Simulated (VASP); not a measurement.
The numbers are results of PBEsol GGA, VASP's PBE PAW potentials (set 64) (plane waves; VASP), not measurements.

Input for VASP

### INCAR
```
ALGO  =  Normal
CSHIFT  =  0.1
EDIFF  =  1E-7
ENCUT  =  400
GGA  =  PS
ISMEAR  =  0
LASPH  =  T
LCHARG  =  F
LMAXMIX  =  4
LOPTICS  =  T
LREAL  =  F
LWAVE  =  F
NBANDS  =  48
NEDOS  =  1001
NELM  =  100
PREC  =  Accurate
SIGMA  =  0.01
SYSTEM  =  Ba(MgP)2
```

### POSCAR
```
Ba(MgP)2
1
    4.3524286781     0.0000000000     0.0000000000
   -2.1762143391     3.7693141941     0.0000000000
    0.0000000000     0.0000000000     7.5225733596
Ba Mg P
1 2 2
Direct
  0.0000000000   0.0000000000   0.0000000000
  0.6666670000   0.3333330000   0.3766144679
  0.3333330000   0.6666670000   0.6233855321
  0.6666670000   0.3333330000   0.7253891351
  0.3333330000   0.6666670000   0.2746108649
```

### KPOINTS
```
Automatic mesh
0
Gamma
11 11 6
0 0 0
```

POTCAR, in this order: Ba_sv Mg P (PBE.64 set). Program: vasp_std.

What will the output report for the number of irreducible k-points (NKPTS), largest plane-wave count, number of space-group operations, FFT grid (NGX, NGY, NGZ)?

```yaml
number of irreducible k-points (NKPTS): 84
largest_plane_wave_count: 2265
number_of_space_group_operations: 12
FFT grid (NGX, NGY, NGZ): 28 × 28 × 50
```

The structure comes from a computed database's BaMg2P2 entry (P-3m1); how it stands against other phases isn't given here. It was relaxed first.
